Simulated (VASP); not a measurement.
VASP runs on TaS2 (space group P-3m1) share one base input (PBE GGA, plane waves, VASP's PBE PAW potentials (set 64)) and change the settings named in each case.

**POSCAR**
```
TaS2
12.2323380
  0.2742275434   0.0000000000   0.0000000000
 -0.1371137717   0.2374880419   0.0000000000
  0.0000000000   0.0000000000   0.5000000000
Ta S
1 2
Cart
  0.0000000000   0.0000000000   0.0000000000
  0.1371139088   0.0791626015   0.3771400000
 -0.0000001371   0.1583254405   0.1228600000
```

**INCAR**
```
! general
SYSTEM  = TaS2
PREC    = Accurate
ENCUT   = 300
LREAL   = .FALSE.
LASPH   = .TRUE.

! electronic loop
EDIFF   = 1E-6
NELM    = 100
ALGO    = Normal
LMAXMIX = 6

! smearing
ISMEAR  = -1
SIGMA   = 0.136

! functional
GGA     = PE

! ions
ISIF    = 2

! output
LWAVE   = .FALSE.
LCHARG  = .FALSE.
```

File KPOINTS:
```
Automatic mesh
0
Gamma
9 9 5
0 0 0
```

POTCAR, in this order: Ta_pv S (PBE.64 set). Program: vasp_std.

### Question
The input is changed, and against the base run the pressure increases by 7.17 GPa. Which change was made?
A. KPOINTS 3×3×2 Γ-centred mesh
B. GGA = PS
C. LDAU = .TRUE., LDAUJ = 0 0, LDAUL = 2 -1, LDAUTYPE = 2, LDAUU = 7.0 0
D. GGA_COMPAT = .FALSE., LNONCOLLINEAR = .TRUE., LSORBIT = .TRUE., MAGMOM = 0.0 0.0 0.0 0.0 0.0 0.0 0.0 0.0 0.0, program vasp_ncl

### Answer
C, LDAU = .TRUE., LDAUJ = 0 0, LDAUL = 2 -1, LDAUTYPE = 2, LDAUU = 7.0 0

At this cut-off the stress carries a Pulay error, which pulls relaxed volumes low.

The structure comes from a computed database's TaS2 entry; how it stands against other phases isn't given here. The cell was not relaxed at this level, and it may have been scaled. The electron count is odd and the run is not spin-polarised, which forces a metal.
